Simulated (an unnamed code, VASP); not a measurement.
**Ge (Ge(110)) in two plane-wave programs**

One calculation is typed for both programs; each brings its own data sets and cutoff. How far apart do they land? The structure shown is the end of the VASP relaxation below.

Method: plane waves, with VASP 6.6.1 beside it; single point at PBE, in the unnamed code.

**1. The structure**

The cell holds 18 atoms: 18 Ge. Its edges and angles: a = 4.175 Å, b = 5.905 Å, c = 32.210 Å, α = 90.0°, β = 90.0°, γ = 90.0°. It derives from Ge. As first built, before any earlier steps moved the atoms (in the runner's words): 9 layers, strained by +2 % in the plane. Vacuum lies along c.

**2. VASP: relaxation, PBE**

This run makes the geometry at which the two programs are then compared.

Lines of VASP's logs that name or quote its potential files are left out.

Input file INCAR:

```
SYSTEM = Ge
PREC = Normal
ENCUT = 320
EDIFF = 1E-05
NELM = 120
ISMEAR = 0
SIGMA = 0.03
LREAL = Auto
ALGO = Fast
GGA = PE
NBANDS = 54
LORBIT = 11
LWAVE = .FALSE.
LCHARG = .FALSE.
KPAR = 2
NCORE = 2
IBRION = 2
NSW = 60
ISIF = 2
EDIFFG = -0.03
POTIM = 0.4
MAXMIX = 40
IDIPOL = 3
LDIPOL = .TRUE.
DIPOL = 0.5 0.5 0.5
```

Input file POSCAR:

```
Ge
1.0
    4.1752950676      0.0000000000      0.0000000000
    0.0000000000      5.9047589115      0.0000000000
    0.0000000000      0.0000000000     32.2101655760
Ge
18
Direct
    0.7500000000      0.3750000000      0.7516312100
    0.2500000000      0.6250000000      0.7516312100
    0.2500000000      0.8750000000      0.6887234000
    0.7500000000      0.1250000000      0.6887234000
    0.7500000000      0.3750000000      0.6258156000
    0.2500000000      0.6250000000      0.6258156000
    0.2500000000      0.8750000000      0.5629078000
    0.7500000000      0.1250000000      0.5629078000
    0.7500000000      0.3750000000      0.5000000000
    0.2500000000      0.6250000000      0.5000000000
    0.2500000000      0.8750000000      0.4370922000
    0.7500000000      0.1250000000      0.4370922000
    0.7500000000      0.3750000000      0.3741844000
    0.2500000000      0.6250000000      0.3741844000
    0.2500000000      0.8750000000      0.3112766000
    0.7500000000      0.1250000000      0.3112766000
    0.7500000000      0.3750000000      0.2483687900
    0.2500000000      0.6250000000      0.2483687900
```

Input file KPOINTS:

```
Automatic mesh
0
Gamma
6 4 1
0 0 0
```

Potentials, in the order of the species: Ge (PBE family, release 64).

Started as:

```sh
$ mpirun -np 4 vasp_std
```

Numbers of over 12 decimals in the logs are rounded to 6 here.

What it wrote:

```text
[banner, memory and clock lines left out]
running    4 mpi-ranks, on    1 nodes
 distrk:  each k-point on    2 cores,    2 groups
 distr:  one band on    2 cores,    1 groups

 POSCAR found type information on POSCAR Ge
 POSCAR found :  1 types and      18 ions
 LDA part: xc-table for (Slater+PW92), standard interpolation
 POSCAR, INCAR and KPOINTS ok, starting setup
 FFT: planning ... GRIDC
 FFT: planning ... GRID_SOFT
 FFT: planning ... GRID
 WAVECAR not read
 entering main loop
       N       E                     dE             d eps       ncg     rms          rms(c)
DAV:   1     0.277470185806E+03    0.27747E+03   -0.17942E+04  1296   0.678E+02
DAV:   2    -0.448918544218E+02   -0.32236E+03   -0.31089E+03  1722   0.143E+02
DAV:   3    -0.765160405746E+02   -0.31624E+02   -0.30973E+02  1560   0.469E+01
DAV:   4    -0.775846549807E+02   -0.10686E+01   -0.10624E+01  1800   0.924E+00
DAV:   5    -0.776088262732E+02   -0.24171E-01   -0.24147E-01  1692   0.130E+00    0.762E+00
RMM:   6    -0.772160762490E+02    0.39275E+00   -0.28153E-01  1296   0.129E+00    0.458E+00
RMM:   7    -0.774137594857E+02   -0.19768E+00   -0.68986E-01  1316   0.186E+00    0.181E+00
RMM:   8    -0.769778203066E+02    0.43594E+00   -0.20178E-01  1327   0.104E+00    0.347E-01
RMM:   9    -0.769852356341E+02   -0.74153E-02   -0.37103E-02  1342   0.508E-01    0.145E-01
RMM:  10    -0.769847939754E+02    0.44166E-03   -0.57573E-03  1426   0.207E-01    0.753E-02
RMM:  11    -0.769852996433E+02   -0.50567E-03   -0.12076E-03  1308   0.107E-01    0.290E-02
RMM:  12    -0.769854648189E+02   -0.16518E-03   -0.57802E-04  1318   0.613E-02    0.182E-02
RMM:  13    -0.769856954437E+02   -0.23062E-03   -0.24970E-04  1274   0.367E-02    0.103E-02
RMM:  14    -0.769858543109E+02   -0.15887E-03   -0.82186E-05  1087   0.200E-02    0.484E-03
RMM:  15    -0.769859211238E+02   -0.66813E-04   -0.40583E-05   954   0.123E-02    0.261E-03
RMM:  16    -0.769859523981E+02   -0.31274E-04   -0.14212E-05   897   0.690E-03    0.167E-03
RMM:  17    -0.769859916434E+02   -0.39245E-04   -0.57860E-06   777   0.446E-03    0.130E-03
RMM:  18    -0.769860201625E+02   -0.28519E-04   -0.15945E-06   529   0.282E-03    0.630E-04
RMM:  19    -0.769860414473E+02   -0.21285E-04   -0.11468E-06   495   0.261E-03    0.364E-04
RMM:  20    -0.769860531076E+02   -0.11660E-04   -0.86889E-07   486   0.258E-03    0.172E-04
RMM:  21    -0.769860544474E+02   -0.13397E-05   -0.14761E-07   415   0.219E-03
   1 F= -.76986054E+02 E0= -.76983278E+02  d E =-.769861E+02
[... from here on, the cycles between the ionic steps are left out ...]
   2 F= -.77028385E+02 E0= -.77025853E+02  d E =-.423301E-01
   3 F= -.77052435E+02 E0= -.77049543E+02  d E =-.663802E-01
   4 F= -.77053150E+02 E0= -.77050307E+02  d E =-.670960E-01
   5 F= -.77061221E+02 E0= -.77058367E+02  d E =-.807088E-02
   6 F= -.77065037E+02 E0= -.77062182E+02  d E =-.118865E-01
   7 F= -.77061165E+02 E0= -.77057986E+02  d E =-.801503E-02
   8 F= -.77065568E+02 E0= -.77062685E+02  d E =-.124174E-01
   9 F= -.77068975E+02 E0= -.77066131E+02  d E =-.340752E-02
  10 F= -.77069455E+02 E0= -.77066625E+02  d E =-.388732E-02
 curvature:  -1.60 expect dE=-0.103E-02 dE for cont linesearch -0.156E-06
 trial: gam= 0.22871 g(F)=  0.642E-03 g(S)=  0.000E+00 ort = 0.183E-04 (trialstep = 0.185E+01)
 search vector abs. value=  0.828E-03
 bond charge predicted
       N       E                     dE             d eps       ncg     rms          rms(c)
DAV:   1    -0.770702831487E+02   -0.83725E-03   -0.23724E-02  1374   0.463E-01    0.485E-02
RMM:   2    -0.770703795079E+02   -0.96359E-04   -0.16483E-03  1298   0.117E-01    0.326E-02
RMM:   3    -0.770704212057E+02   -0.41698E-04   -0.28718E-04  1322   0.492E-02    0.117E-02
RMM:   4    -0.770704514980E+02   -0.30292E-04   -0.57759E-05  1099   0.212E-02    0.103E-02
RMM:   5    -0.770704453449E+02    0.61531E-05   -0.18027E-05   879   0.109E-02
  11 F= -.77070445E+02 E0= -.77067749E+02  d E =-.990185E-03
 trial-energy change:   -0.000990  1 .order   -0.000945   -0.001197   -0.000694
 step:   3.1856(harm=  4.4069)  dis= 0.00647  next Energy=   -77.070711 (dE=-0.126E-02)
 reached required accuracy - stopping structural energy minimisation
```

OUTCAR, selected parts (step 2):

```text
ion  position               nearest neighbor table
   1  0.750  0.375  0.752-   4 2.51   2 2.56   2 2.56
   2  0.250  0.625  0.752-   3 2.51   1 2.56   1 2.56
   3  0.250  0.875  0.689-   6 2.51   2 2.51   4 2.56   4 2.56
   4  0.750  0.125  0.689-   5 2.51   1 2.51   3 2.56   3 2.56
   5  0.750  0.375  0.626-   4 2.51   8 2.51   6 2.56   6 2.56
   6  0.250  0.625  0.626-   3 2.51   7 2.51   5 2.56   5 2.56
   7  0.250  0.875  0.563-  10 2.51   6 2.51   8 2.56   8 2.56
   8  0.750  0.125  0.563-   9 2.51   5 2.51   7 2.56   7 2.56
   9  0.750  0.375  0.500-   8 2.51  12 2.51  10 2.56  10 2.56
  10  0.250  0.625  0.500-   7 2.51  11 2.51   9 2.56   9 2.56
  11  0.250  0.875  0.437-  10 2.51  14 2.51  12 2.56  12 2.56
  12  0.750  0.125  0.437-   9 2.51  13 2.51  11 2.56  11 2.56
  13  0.750  0.375  0.374-  16 2.51  12 2.51  14 2.56  14 2.56
  14  0.250  0.625  0.374-  15 2.51  11 2.51  13 2.56  13 2.56
  15  0.250  0.875  0.311-  14 2.51  18 2.51  16 2.56  16 2.56
  16  0.750  0.125  0.311-  13 2.51  17 2.51  15 2.56  15 2.56
  17  0.750  0.375  0.248-  16 2.51  18 2.56  18 2.56
  18  0.250  0.625  0.248-  15 2.51  17 2.56  17 2.56

  LATTYP: Found a simple orthorhombic cell.
 ALAT       =     4.1752950676
 B/A-ratio  =     1.4142135624
 C/A-ratio  =     7.7144645000

 Subroutine GETGRP returns: Found  8 space group operations
 (whereof  4 operations were pure point group operations)

The static configuration has the point symmetry C_2h.
 The point group associated with its full space group is D_2h.

 Found     12 irreducible k-points:

   k-points           NKPTS =     12   k-points in BZ     NKDIM =     12   number of bands    NBANDS=     54

   dimension x,y,z NGX =    18 NGY =   28 NGZ =  144
   dimension x,y,z NGXF=    36 NGYF=   56 NGZF=  288

   ENCUT  =  320.0 eV  23.52 Ry    4.85 a.u.   6.09  8.61 46.98*2*pi/ulx,y,z

   NELECT =      72.0000    total number of electrons

 k-points in reciprocal lattice and weights: Automatic mesh
   0.00000000  0.00000000  0.00000000       0.042
   0.16666667  0.00000000  0.00000000       0.083
   0.33333333  0.00000000  0.00000000       0.083
   0.50000000  0.00000000  0.00000000       0.042
   0.00000000  0.25000000  0.00000000       0.083
   0.16666667  0.25000000  0.00000000       0.167
   0.33333333  0.25000000  0.00000000       0.167
   0.50000000  0.25000000  0.00000000       0.083
   0.00000000  0.50000000  0.00000000       0.042
   0.16666667  0.50000000  0.00000000       0.083
   0.33333333  0.50000000  0.00000000       0.083
   0.50000000  0.50000000  0.00000000       0.042

 dipolmoment           0.000000      0.000000     -0.000000 electrons x Angstroem

 average (electrostatic) potential at core
       1 -36.8815       2 -36.8815       3 -37.0668       4 -37.0668       5 -37.0740
       6 -37.0740       7 -37.0484       8 -37.0484       9 -37.0642      10 -37.0642
      11 -37.0484      12 -37.0484      13 -37.0740      14 -37.0740      15 -37.0668
      16 -37.0668      17 -36.8815      18 -36.8815

 E-fermi :  -0.4276

 k-point     1 :       0.0000    0.0000    0.0000
  band No.  band energies     occupation
    ...
     31      -1.2473      2.00000
     32      -1.1557      2.00000
     33      -0.8675      2.00000
     34      -0.5997      2.00000
     35      -0.4651      1.92239
     36      -0.2369      0.00000
     37      -0.1124      0.00000
     38       0.2478      0.00000
     39       0.4332      0.00000
     40       0.6298      0.00000
    ...

 k-point     2 :       0.1667    0.0000    0.0000
  band No.  band energies     occupation
    ...
     32      -1.7612      2.00000
     33      -1.4416      2.00000
     34      -1.2649      2.00000
     35      -0.5973      2.00000
     36      -0.5469      2.00000
     37      -0.1400      0.00000
     38       0.4648      0.00000
     39       1.3114      0.00000
     40       1.4321      0.00000
     41       1.5868      0.00000
    ...

 k-point     3 :       0.3333    0.0000    0.0000
  band No.  band energies     occupation
    ...
     32      -2.4095      2.00000
     33      -2.2409      2.00000
     34      -1.5600      2.00000
     35      -0.9061      2.00000
     36      -0.8224      2.00000
     37      -0.1698      0.00000
     38       0.1269      0.00000
     39       0.6232      0.00000
     40       0.7740      0.00000
     41       1.2982      0.00000
    ...

  Total       -5.6615901     -4.9861778     -0.2616217      0.0000000      0.0000000      0.0000000
  in kB      -11.4226456    -10.0599552     -0.5278397      0.0000000      0.0000000      0.0000000
  external PRESSURE =      -7.3368135 kB  Pullay stress =       0.0000000 kB

  energy-cutoff  :      320.00
  volume of cell :      794.11
      direct lattice vectors                 reciprocal lattice vectors
     4.175295068  0.000000000  0.000000000     0.239504031  0.000000000  0.000000000
     0.000000000  5.904758912  0.000000000     0.000000000  0.169354925  0.000000000
     0.000000000  0.000000000 32.210165576     0.000000000  0.000000000  0.031046099

 POSITION                                       TOTAL-FORCE (eV/Angst)
 -----------------------------------------------------------------------------------
      3.13147      2.27778     24.19115        -0.000000      0.006276     -0.007169
      1.04382      3.62698     24.19115        -0.000000     -0.006276     -0.007169
      1.04382      5.17648     22.21437        -0.000000      0.020834     -0.003648
      3.13147      0.72828     22.21437        -0.000000     -0.020834     -0.003648
      3.13147      2.22658     20.16919        -0.000000      0.012950      0.022913
      1.04382      3.67817     20.16919        -0.000000     -0.012950      0.022913
      1.04382      5.17964     18.12762        -0.000000     -0.009372      0.021880
      3.13147      0.72511     18.12762        -0.000000      0.009372      0.021880
      3.13147      2.23203     16.10508        -0.000000     -0.005042     -0.000000
      1.04382      3.67273     16.10508        -0.000000      0.005042     -0.000000
      1.04382      5.17964     14.08255        -0.000000     -0.009372     -0.021880
      3.13147      0.72511     14.08255        -0.000000      0.009372     -0.021880
      3.13147      2.22658     12.04097         0.000000      0.012950     -0.022913
      1.04382      3.67817     12.04097         0.000000     -0.012950     -0.022913
      1.04382      5.17648      9.99579         0.000000      0.020834      0.003648
      3.13147      0.72828      9.99579        -0.000000     -0.020834      0.003648
      3.13147      2.27778      8.01902        -0.000000      0.006276      0.007169
      1.04382      3.62698      8.01902        -0.000000     -0.006276      0.007169
 -----------------------------------------------------------------------------------
    total drift:                                0.000000     -0.000000      0.000000

  FREE ENERGIE OF THE ION-ELECTRON SYSTEM (eV)
  ---------------------------------------------------
  free  energy   TOTEN  =       -77.0704453449 eV

  energy  without entropy=      -77.0650526912  energy(sigma->0) =      -77.06774902

 reached required accuracy - stopping structural energy minimisation

 vacuum level on the upper side and lower side of the slab         4.113         4.113

 total charge
# of ion       s       p       d       tot
------------------------------------------
    1        1.194   1.070   0.039   2.303
    2        1.194   1.070   0.039   2.303
    3        1.166   1.123   0.051   2.339
    4        1.166   1.123   0.051   2.339
    5        1.158   1.137   0.048   2.344
    6        1.158   1.137   0.048   2.344
    7        1.150   1.154   0.049   2.352
    8        1.150   1.154   0.049   2.352
    9        1.147   1.159   0.050   2.356
   10        1.147   1.159   0.050   2.356
   11        1.150   1.154   0.049   2.352
   12        1.150   1.154   0.049   2.352
   13        1.158   1.137   0.048   2.344
   14        1.158   1.137   0.048   2.344
   15        1.166   1.123   0.051   2.339
   16        1.166   1.123   0.051   2.339
   17        1.194   1.070   0.039   2.303
   18        1.194   1.070   0.039   2.303
--------------------------------------------------
tot         20.967  20.251   0.847  42.065

[... 3 further parts left out ...]
```

CONTCAR:

```
Ge
   1.00000000000000
     4.1752950675999996    0.0000000000000000    0.0000000000000000
     0.0000000000000000    5.9047589115000001    0.0000000000000000
     0.0000000000000000    0.0000000000000000   32.2101655760000014
  Ge
    18
Direct
     0.7500000000000000    0.3857527301450097    0.7510407728250557
     0.2500000000000000    0.6142472698549903    0.7510407728250557
     0.2500000000000000    0.8766625958001821    0.6896695594256936
     0.7500000000000000    0.1233374041998179    0.6896695594256936
     0.7500000000000000    0.3770830991785951    0.6261748190560373
     0.2500000000000000    0.6229169008214048    0.6261748190560373
     0.2500000000000000    0.8771983648429543    0.5627917432697662
     0.7500000000000000    0.1228016351570458    0.5627917432697662
     0.7500000000000000    0.3780053476656928    0.5000000000000000
     0.2500000000000000    0.6219946523343073    0.5000000000000000
     0.2500000000000000    0.8771983648429543    0.4372082567302337
     0.7500000000000000    0.1228016351570458    0.4372082567302337
     0.7500000000000000    0.3770830991785951    0.3738251809439628
     0.2500000000000000    0.6229169008214048    0.3738251809439628
     0.2500000000000000    0.8766625958001821    0.3103304405743063
     0.7500000000000000    0.1233374041998179    0.3103304405743063
     0.7500000000000000    0.3857527301450097    0.2489592271749443
     0.2500000000000000    0.6142472698549903    0.2489592271749443
```

The data set Ge keeps the semicore shell frozen, which is cheaper and a little less accurate. The run keeps the 8 symmetry operations of its start, so it cannot find a distortion of lower symmetry.

(Continued in part 2 of 2.)

[Lines on the potential files, build, host, timing and source positions are cut from VASP's logs without a mark.]

[Logs are printed without paths, hosts, clocks, repeated set-up lines and the standing remarks that a program may print on its own settings, such as how far it seeks lower states.]

[Hosts, paths, dates, database ids (printed as entryN), source tags and the programs' standing remarks are cut or masked in the printed files.]
